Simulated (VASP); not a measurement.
# SrGaSiH in VASP: further runs

Runs on SrGaSiH. Level: PBE. Tasks: single point.

All numbers are computed with VASP 6.6.1; they aren't measurements. Logs are shortened: lines on timing, memory, paths and dates and some standing lists are left out, and cuts for length are marked.

**1. The slab as given**

The cell holds a slab with vacuum, 4 atoms: a = 6.450 Å, b = 4.131 Å, c = 13.274 Å, α = 90.00°, β = 90.00°, γ = 109.34°.

The cell was built by a generator and needn't be a form met in nature.

**2. Single point, PBE**

INCAR

```
PREC = Accurate
ENCUT = 520
EDIFF = 1E-6
ISMEAR = -1
SIGMA = 0.1
LREAL = False
LASPH = True
NELM = 100
ALGO = Normal
ISIF = 2
LWAVE = False
LCHARG = False
GGA = PE
NBANDS = 22
```

KPOINTS

```
Automatic mesh
0
Gamma
  3 4 1
```

POSCAR

```
SrGaSiH
1.0
    6.4501890000      0.0000000000      0.0000000000
   -1.3681160000      3.8981340000      0.0000000000
    0.0000000000      0.0000000000     13.2739020000
Sr Ga H Si
1 1 1 1
Direct
    0.7989692009      0.2008838075      0.1371021121
    0.2565125696      0.9149410975      0.1840241852
    0.8530880956      0.7150646951      0.0383921020
    0.3024152861      0.4483170666      0.0841036795
```

Potentials or basis: VASP PAW PBE potentials, release 64 (Sr_sv, Ga_d, H, Si).

Started as:

```
$ cat potpaw_PBE.64/Sr_sv/POTCAR potpaw_PBE.64/Ga_d/POTCAR potpaw_PBE.64/H/POTCAR potpaw_PBE.64/Si/POTCAR > POTCAR
$ mpirun -np 1 vasp_std > vasp.out
```

OUTCAR:

```text
PREC = Accurate
   ENCUT = 520
   EDIFF = 1E-6
   ISMEAR = -1
   LREAL = False
   LASPH = True
   NELM = 100
   ISIF = 2
   GGA = PE

 ion  position               nearest neighbor table
   1  0.799  0.201  0.137-   3 2.42   3 2.52   4 3.14   2 3.36   2 3.47   2 3.58   4 3.72   4 3.74

   2  0.257  0.915  0.184-   4 2.44   4 2.50   1 3.36   1 3.47   1 3.58
   3  0.853  0.715  0.038-   1 2.42   1 2.52
   4  0.302  0.448  0.084-   2 2.44   2 2.50   1 3.14   1 3.72   1 3.74

  Warning from LATTYP: Monoclinic adjustment (A1->A3, A2->A1, A3->A2)!
  Warning from LATTYP: Got some problem with cell dimensions!
  Tried to take original basis but could not verify dimensions!
  LATTYP: Found a simple monoclinic cell.
 ALAT       =     4.1312455835
 B/A-ratio  =     3.2130508176
 C/A-ratio  =     1.5503588911
 COS(beta)  =    -0.3115079074

  Lattice vectors:

 A1 = (  -1.3681160000,   3.8981340000,   0.0000000000)
 A2 = (   0.0000000000,   0.0000000000, -13.2739020000)
 A3 = (  -5.0820730000,  -3.8981340000,   0.0000000000)

Analysis of symmetry for initial positions (statically):
=====================================================================
 Subroutine PRICEL returns:
 Original cell was already a primitive cell.

 Routine SETGRP: Setting up the symmetry group for a
 simple monoclinic supercell.

 Subroutine GETGRP returns: Found  1 space group operations
 (whereof  1 operations were pure point group operations)
 out of a pool of  4 trial point group operations.

The static configuration has the point symmetry C_1 .

Analysis of symmetry for dynamics (positions and initial velocities):
=====================================================================
 Subroutine PRICEL returns:
 Original cell was already a primitive cell.

 Routine SETGRP: Setting up the symmetry group for a
 simple monoclinic supercell.

 Subroutine GETGRP returns: Found  1 space group operations
 (whereof  1 operations were pure point group operations)
 out of a pool of  4 trial point group operations.

The dynamic configuration has the point symmetry C_1 .

 Subroutine INISYM returns: Found  1 space group operations
 (whereof  1 operations are pure point group operations),
 and found     1 'primitive' translations

[... 76 lines left out ...]
   LSORBIT =      F    spin-orbit coupling
   LASPH  =      T    aspherical Exc in radial PAW
   ENCUT  =  520.0 eV  38.22 Ry    6.18 a.u.  11.99  7.68 24.68*2*pi/ulx,y,z
   NELM   =    100;   NELMIN=  2; NELMDL= -5     # of ELM steps
   EDIFF  = 0.1E-05   stopping-criterion for ELM
   LREAL  =      F    real-space projection
   EDIFFG = 0.1E-04   stopping-criterion for IOM
   NSW    =      0    number of steps for IOM
   IBRION =     -1    ionic relax: 0-MD 1-quasi-New 2-CG
   NFREE  =      0    steps in history (QN), initial steepest desc. (CG)
   ISIF   =      2    stress and relaxation
   ISYM   =      2    0-nonsym 1-usesym 2-fastsym
   POTIM  = 0.5000    time-step for ionic-motion
   TEBEG  =    0.0;   TEEND  =   0.0 temperature during run
   PSTRESS=    0.0 pullay stress
   NELECT =      28.0000    total number of electrons
   NUPDOWN=      -1.0000    fix difference up-down
   EMIN   =  10.00;   EMAX   =-10.00  energy-range for DOS
   EFERMI =   0.00;   METHOD = LEGACY
   ISMEAR =    -1;   SIGMA  =   0.10  broadening in eV -4-tet -1-fermi 0-gaus
   EFERMI_NEDOS =   21; number of points for ismear=-14 and -15
   IALGO  =     38    algorithm
   IMIX   =      4    mixing-type and parameters
     AMIX     =   0.40;   BMIX     =  1.00
     AMIX_MAG =   1.60;   BMIX_MAG =  1.00
  volume/ion in A,a.u.               =      83.44       563.07
  Fermi-wavevector in a.u.,A,eV,Ry     =   0.716668  1.354307  6.988137  0.513614
  Thomas-Fermi vector in A             =   1.805149
   LORBIT       =      0    0 simple, 1 ext, 2 COOP (PROOUT), +10 PAW based schemes
   GGA     = PE    functional components
   LHFCALC =     F    Hartree Fock is set to
   AEXX    =    0.0000 exact exchange contribution
   IVDW    =     0    specifies the selected vdW correction
   LEPSILON=     F    determine dielectric tensor
   LRPA    =     F    only Hartree local field effects (RPA)
 non-spin polarized calculation
  energy-cutoff  :      520.00
  volume of cell :      333.76
 maximum number of plane-waves:      9003
   NGX = 23   NGY = 15   NGZ = 49

 number of electron      28.0000000 magnetization

 Free energy of the ion-electron system (eV)
  ---------------------------------------------------
  ext. energy  EPLUGINS =         0.00000000
  ---------------------------------------------------
  free energy    TOTEN  =       -11.70950022 eV

  energy without entropy =      -11.61378048  energy(sigma->0) =      -11.66164035

 E-fermi :  -2.2627     XC(G=0):  -3.4052

 val. band max:       -2.3145762556   @ k =   0.0000   0.5000   0.0000
 cond. band min:      -2.1826254525   @ k =   0.3333   0.5000   0.0000
 fundamental gap:      0.1319508031
 Fermi energy:        -2.2627280435

 k-point     1 :       0.0000    0.0000    0.0000
  band No.  band energies     occupation
      1     -37.6813      2.00000
      2     -19.8074      2.00000
      3     -19.6724      2.00000
      4     -19.5294      2.00000
      5     -16.6041      2.00000
      6     -16.5964      2.00000
[... 164 lines left out ...]
     21       2.6109      0.00000
     22       3.0932      0.00000

------------------------ aborting loop because EDIFF is reached ----------------------------------------

  FORCE on cell =-STRESS in cart. coord.  units (eV):
  Direction    XX          YY          ZZ          XY          YZ          ZX
  --------------------------------------------------------------------------------------
  -------------------------------------------------------------------------------------
  Total       -0.4146889     -1.6215403     -2.1900785      0.5804302      0.0752124     -0.1399268
  in kB       -1.9906969     -7.7841377    -10.5133823      2.7863315      0.3610539     -0.6717131
  external PRESSURE =      -6.7627390 kB  Pullay stress =       0.0000000 kB

 VOLUME and BASIS-vectors are now :
 -----------------------------------------------------------------------------
  energy-cutoff  :      520.00
  volume of cell :      333.76
      direct lattice vectors                 reciprocal lattice vectors
     6.450189000  0.000000000  0.000000000     0.155034217  0.054411878  0.000000000
    -1.368116000  3.898134000  0.000000000     0.000000000  0.256532998  0.000000000
     0.000000000  0.000000000 13.273902000     0.000000000  0.000000000  0.075335798

 POSITION                                       TOTAL-FORCE (eV/Angst)
 -----------------------------------------------------------------------------------
      4.87867      0.78307      1.81988        -0.111798     -0.191840     -0.917543
      0.40281      3.56656      2.44272        -0.162763      0.169428     -0.859166
      4.52429      2.78742      0.50961        -0.255642      0.023377      0.591075
      1.33729      1.74760      1.11638         0.530203     -0.000966      1.185633
 -----------------------------------------------------------------------------------
    total drift:                                0.000541      0.000006     -0.000452

  FREE ENERGIE OF THE ION-ELECTRON SYSTEM (eV)
  ---------------------------------------------------
  free  energy   TOTEN  =       -11.7095002182 eV

  energy  without entropy=      -11.6137804822  energy(sigma->0) =      -11.66164035
```

OSZICAR:

```text
N       E                     dE             d eps       ncg     rms          rms(c)
DAV:   1     0.173571391864E+03    0.17357E+03   -0.11372E+04   308   0.101E+03
DAV:   2     0.590972856872E+01   -0.16766E+03   -0.16210E+03   358   0.247E+02
DAV:   3    -0.121677900634E+02   -0.18078E+02   -0.17918E+02   460   0.774E+01
[... 15 lines left out ...]
DAV:  19    -0.117094848007E+02   -0.21950E-04   -0.26437E-06   306   0.418E-03    0.882E-04
DAV:  20    -0.117094940170E+02   -0.92162E-05   -0.10851E-06   338   0.237E-03    0.489E-04
DAV:  21    -0.117094983976E+02   -0.43806E-05   -0.68230E-07   312   0.193E-03    0.364E-04
DAV:  22    -0.117094997506E+02   -0.13530E-05   -0.14772E-07   314   0.109E-03    0.208E-04
DAV:  23    -0.117095002182E+02   -0.46755E-06   -0.43543E-08   304   0.633E-04
   1 F= -.11709500E+02 E0= -.11661640E+02  d E =-.957197E-01
```

Wall time 49 s (1 thread of Intel Xeon 6975P-C (Granite Rapids), shared host); peak memory 0.41 GiB.

What came out:

```yaml
Free_energy: -11.7095 eV
Largest_force: 1.299 eV/Å
Band_gap_on_the_k_mesh: none (metal or under the smearing width)
```

Forces on the atoms (eV/Å):
```
Sr  -0.112 -0.192 -0.918
Ga  -0.163  0.169 -0.859
H   -0.256  0.023  0.591
Si   0.530 -0.001  1.186
```

Caveat: the k mesh is coarse (spacing up to 0.40 Å⁻¹), so the values aren't converged.

**3. Single point, PBE**

INCAR

```
SYSTEM = SrGaSiH
PREC = Accurate
ENCUT = 520
EDIFF = 1E-6
ISMEAR = -1
SIGMA = 0.1
LREAL = .False.
LASPH = .True.
NELM = 60
ALGO = Normal
ISIF = 2
LWAVE = .False.
LCHARG = .True.
GGA = PE
LELF = .True.
LVHAR = .True.
NBANDS = 22
```

KPOINTS

```
Automatic mesh
0
Gamma
  3 4 1
  0 0 0
```

POSCAR

```
SrGaSiH
1.0
    6.4501890000      0.0000000000      0.0000000000
   -1.3681160000      3.8981340000      0.0000000000
    0.0000000000      0.0000000000     13.2739020000
Sr Ga H Si
1 1 1 1
Direct
    0.7994123530      0.2002642803      0.1364418692
    0.2554072107      0.9147358711      0.1851307927
    0.8667542885      0.7096993074      0.0398875930
    0.3032863432      0.4509524301      0.0833627520
```

Potentials or basis: VASP PAW PBE potentials, release 64 (Sr_sv, Ga_d, H, Si).

Started as:

```
$ cat potpaw_PBE.64/Sr_sv/POTCAR potpaw_PBE.64/Ga_d/POTCAR potpaw_PBE.64/H/POTCAR potpaw_PBE.64/Si/POTCAR > POTCAR
$ mpirun -np 1 vasp_std > vasp.out
```

It took 52 s on 1 thread of Intel Xeon 6975P-C (Granite Rapids), shared host; peak memory 0.41 GiB.

It converged, with:

```
Free energy            : -11.6777 eV
Largest force          : 1.342 eV/Å
Band gap on the k mesh : none (metal or under the smearing width)
```

Forces in eV/Å, atoms in the order of the input:
```
Sr  -0.078 -0.279 -0.871
Ga  -0.162  0.197 -0.915
H   -0.305  0.115  0.560
Si   0.544 -0.034  1.226
```

Levels at points of the mesh, in eV from the Fermi level:
```tsv
k point	band 12	band 13	band 14	band 15	band 16	band 17
(0.00, 0.00, 0.00)	-1.96	-0.82	-0.26	1.15	1.66	2.24
(0.00, 0.50, 0.00)	-1.51	-0.59	-0.22	-0.08	1.22	3.10
```

Caveat: the k mesh is coarse (spacing up to 0.40 Å⁻¹), so the values aren't converged.
